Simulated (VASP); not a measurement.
All values below come from PBE GGA, VASP's PBE PAW potentials (set 64) (plane waves; VASP).

VASP input:

**POSCAR**
```
PtS2
1
    3.5487400000     0.0000000000     0.0000000000
   -1.7743700000     3.0732990000     0.0000000000
    0.0000000000     0.0000000000     5.5970700000
Pt S
1 2
Direct
  0.0499640000   0.0412840000   0.0014970000
  0.6418990000   0.3142200000   0.7971460000
  0.3081370000   0.6444960000   0.2013570000
```

### KPOINTS
```
Automatic mesh
0
Gamma
6 6 3
0 0 0
```

**INCAR**
```
SYSTEM = PtS2
PREC = Accurate; ENCUT = 300; LREAL = .FALSE.
LASPH = .TRUE.
EDIFF = 1E-6; NELM = 100; ALGO = Normal
LMAXMIX = 6
ISMEAR = 0; SIGMA = 0.01
GGA = PE
ISIF = 2
LWAVE = .FALSE.; LCHARG = .FALSE.
```

POTCAR, in this order: Pt S (PBE.64 set). Program: vasp_std.

Output

### OUTCAR
```
 ion  position               nearest neighbor table
   1  0.050  0.041  0.001-   2 2.15   3 2.17   3 2.32   2 2.40   2 2.52   3 2.54
   2  0.642  0.314  0.797-   1 2.15   1 2.40   1 2.52
   3  0.308  0.644  0.201-   1 2.17   1 2.32   1 2.54
  LATTYP: Found a hexagonal cell.
 ALAT       =     3.5487400000
 C/A-ratio  =     1.5771992313
 Subroutine PRICEL returns:
 Original cell was already a primitive cell.
 Subroutine GETGRP returns: Found  1 space group operations
The static configuration has the point symmetry C_1 .
The dynamic configuration has the point symmetry C_1 .
 Subroutine INISYM returns: Found  1 space group operations
 Subroutine IBZKPT returns following result:
 Found     56 irreducible k-points:

 Following reciprocal coordinates:
            Coordinates               Weight
  0.000000  0.000000  0.000000      1.000000
  0.166667  0.000000  0.000000      2.000000
  0.000000  0.166667  0.000000      2.000000
 -0.166667  0.166667  0.000000      2.000000
  0.333333  0.000000  0.000000      2.000000
  0.000000  0.333333  0.000000      2.000000
 -0.333333  0.333333  0.000000      2.000000
...
```

### OSZICAR
```
       N       E                     dE             d eps       ncg     rms          rms(c)
DAV:   1     0.807642000930E+02    0.80764E+02   -0.76228E+03  1768   0.809E+02
DAV:   2    -0.126628978632E+02   -0.93427E+02   -0.91187E+02  2156   0.197E+02
DAV:   3    -0.160301679974E+02   -0.33673E+01   -0.33573E+01  2170   0.426E+01
DAV:   4    -0.160687626447E+02   -0.38595E-01   -0.38589E-01  2262   0.472E+00
DAV:   5    -0.160696226186E+02   -0.85997E-03   -0.85995E-03  2240   0.657E-01    0.225E+01
DAV:   6    -0.148345681853E+02    0.12351E+01   -0.79817E+00  1729   0.299E+01    0.139E+01
DAV:   7    -0.146696517640E+02    0.16492E+00   -0.14177E+00  1743   0.132E+01    0.675E+00
DAV:   8    -0.146441222928E+02    0.25529E-01   -0.68435E-02  2114   0.227E+00    0.115E+00
DAV:   9    -0.146394614267E+02    0.46609E-02   -0.17487E-02  2114   0.148E+00    0.186E-01
DAV:  10    -0.146397530281E+02   -0.29160E-03   -0.16178E-03  2226   0.311E-01    0.132E-01
DAV:  11    -0.146398122050E+02   -0.59177E-04   -0.10185E-04  2219   0.723E-02    0.495E-02
DAV:  12    -0.146398200576E+02   -0.78526E-05   -0.33029E-05  2051   0.558E-02    0.188E-02
DAV:  13    -0.146398203624E+02   -0.30475E-06   -0.39047E-06  2189   0.215E-02
   1 F= -.14639820E+02 E0= -.14639820E+02  d E =-.630261E-31
```

OUTCAR:
```
------------------------ aborting loop because EDIFF is reached ----------------------------------------
  FORCE on cell =-STRESS in cart. coord.  units (eV):
  Direction    XX          YY          ZZ          XY          YZ          ZX
  --------------------------------------------------------------------------------------
  Total        5.5218891      6.1273100      4.6664411      0.6247151      0.5263085     -1.4768617
  in kB      144.9300795    160.8202392    122.4775911     16.3965654     13.8137379    -38.7624017
  external PRESSURE =     142.7426366 kB  Pullay stress =       0.0000000 kB
  volume of cell :       61.04
      direct lattice vectors                 reciprocal lattice vectors
     3.548740000  0.000000000  0.000000000     0.281790157  0.162691622  0.000000000
    -1.774370000  3.073299000  0.000000000     0.000000000  0.325383245  0.000000000
     0.000000000  0.000000000  5.597070000     0.000000000  0.000000000  0.178664909
 POSITION                                       TOTAL-FORCE (eV/Angst)
 -----------------------------------------------------------------------------------
      0.10406      0.12688      0.00838        -3.369781     -4.240792     -0.167488
      1.72039      0.96569      4.46168         2.317542      1.864484     -1.995737
     -0.05008      1.98073      1.12701         1.052239      2.376308      2.163225
 -----------------------------------------------------------------------------------
    total drift:                                0.000224      0.000111      0.000017
  FREE ENERGIE OF THE ION-ELECTRON SYSTEM (eV)
  ---------------------------------------------------
  free  energy   TOTEN  =       -14.6398203624 eV

  energy  without entropy=      -14.6398203624  energy(sigma->0) =      -14.63982036
```
(Selected blocks of OUTCAR.)

At this cut-off the stress carries a Pulay error, which pulls relaxed volumes low.

The structure comes from a computed database's PtS2 entry; how it stands against other phases isn't given here. The cell was not relaxed at this level, atoms are displaced from their ideal sites.
